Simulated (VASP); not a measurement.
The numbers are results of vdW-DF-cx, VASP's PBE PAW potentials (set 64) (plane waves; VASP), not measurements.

A VASP calculation is set up with these files.

**KPOINTS**
```
Automatic mesh
0
G
 7 7 7
0 0 0
```

POSCAR:
```
SrTe
1
    0.0000000000     3.3811817793     3.3811817793
    3.3811817793     0.0000000000     3.3811817793
    3.3811817793     3.3811817793     0.0000000000
Sr Te
1 1
Direct
  0.0000000000   0.0000000000   0.0000000000
  0.5000000000   0.5000000000   0.5000000000
```

### INCAR
```
SYSTEM = SrTe
PREC = Accurate; ENCUT = 520; LREAL = .FALSE.
LASPH = .TRUE.
EDIFF = 1E-7; NELM = 100; ALGO = Normal
LMAXMIX = 4
ISMEAR = 0; SIGMA = 0.05
GGA = CX; LUSE_VDW = .TRUE.; AGGAC = 0.0
ISIF = 2
LWAVE = .FALSE.; LCHARG = .FALSE.
```

POTCAR, in this order: Sr_sv Te (PBE.64 set). Program: vasp_std.

The run wrote:

### OUTCAR
```
 ion  position               nearest neighbor table
   1  0.000  0.000  0.000-   2 3.38   2 3.38   2 3.38   2 3.38   2 3.38   2 3.38
   2  0.500  0.500  0.500-   1 3.38   1 3.38   1 3.38   1 3.38   1 3.38   1 3.38
  LATTYP: Found a face centered cubic cell.
 ALAT       =     6.7623635586
 Subroutine PRICEL returns:
 Original cell was already a primitive cell.
 Subroutine GETGRP returns: Found 48 space group operations
The static configuration has the point symmetry O_h .
The dynamic configuration has the point symmetry O_h .
 Subroutine INISYM returns: Found 48 space group operations
 Subroutine IBZKPT returns following result:
 Found     20 irreducible k-points:

 Following reciprocal coordinates:
            Coordinates               Weight
  0.000000  0.000000  0.000000      1.000000
  0.142857  0.000000  0.000000      8.000000
  0.285714  0.000000  0.000000      8.000000
  0.428571  0.000000  0.000000      8.000000
  0.142857  0.142857  0.000000      6.000000
  0.285714  0.142857  0.000000     24.000000
  0.428571  0.142857  0.000000     24.000000
 -0.428571  0.142857  0.000000     24.000000
 -0.285714  0.142857  0.000000     24.000000
...
```

### OSZICAR
```
       N       E                     dE             d eps       ncg     rms          rms(c)
DAV:   1     0.806515632749E+02    0.80652E+02   -0.68886E+03   480   0.115E+03
DAV:   2     0.583414367901E+00   -0.80068E+02   -0.74668E+02   576   0.205E+02
DAV:   3    -0.423867738258E+01   -0.48221E+01   -0.47962E+01   604   0.462E+01
DAV:   4    -0.446551618992E+01   -0.22684E+00   -0.22666E+00   780   0.101E+01
DAV:   5    -0.446940549212E+01   -0.38893E-02   -0.38891E-02   596   0.120E+00    0.144E+01
DAV:   6    -0.435663633354E+01    0.11277E+00   -0.23380E-01   600   0.272E+00    0.862E+00
DAV:   7    -0.436480986191E+01   -0.81735E-02   -0.25016E-01   700   0.322E+00    0.988E-01
DAV:   8    -0.436489128136E+01   -0.81419E-04   -0.27911E-02   592   0.861E-01    0.273E-01
DAV:   9    -0.436522761892E+01   -0.33634E-03   -0.96869E-04   632   0.227E-01    0.975E-02
DAV:  10    -0.436551992090E+01   -0.29230E-03   -0.25316E-04   572   0.121E-01    0.185E-02
DAV:  11    -0.436554246151E+01   -0.22541E-04   -0.23351E-05   672   0.330E-02    0.202E-02
DAV:  12    -0.436554435406E+01   -0.18926E-05   -0.35923E-06   592   0.121E-02    0.194E-03
DAV:  13    -0.436554446203E+01   -0.10796E-06   -0.30027E-07   596   0.347E-03    0.130E-03
DAV:  14    -0.436554447180E+01   -0.97739E-08   -0.21826E-08   404   0.104E-03
   1 F= -.43655445E+01 E0= -.43655445E+01  d E =-.535659E-23
```

### OUTCAR
```
------------------------ aborting loop because EDIFF is reached ----------------------------------------
  FORCE on cell =-STRESS in cart. coord.  units (eV):
  Direction    XX          YY          ZZ          XY          YZ          ZX
  --------------------------------------------------------------------------------------
  Total       -0.8821372     -0.8821372     -0.8821372      0.0000000      0.0000000     -0.0000000
  in kB      -18.2814730    -18.2814730    -18.2814730      0.0000000      0.0000000     -0.0000000
  external PRESSURE =     -18.2814730 kB  Pullay stress =       0.0000000 kB
  volume of cell :       77.31
      direct lattice vectors                 reciprocal lattice vectors
     0.000000000  3.381181779  3.381181779    -0.147877290  0.147877290  0.147877290
     3.381181779  0.000000000  3.381181779     0.147877290 -0.147877290  0.147877290
     3.381181779  3.381181779  0.000000000     0.147877290  0.147877290 -0.147877290
 POSITION                                       TOTAL-FORCE (eV/Angst)
 -----------------------------------------------------------------------------------
      0.00000      0.00000      0.00000        -0.000000     -0.000000     -0.000000
      3.38118      3.38118      3.38118         0.000000      0.000000      0.000000
 -----------------------------------------------------------------------------------
    total drift:                                0.000000      0.000000      0.000000
  FREE ENERGIE OF THE ION-ELECTRON SYSTEM (eV)
  ---------------------------------------------------
  free  energy   TOTEN  =        -4.3655444718 eV

  energy  without entropy=       -4.3655444718  energy(sigma->0) =       -4.36554447
```
(Selected blocks of OUTCAR.)

The compound is SrTe in the rock salt structure. This cell is one point of a volume scan, at 1.06 of the reference volume.
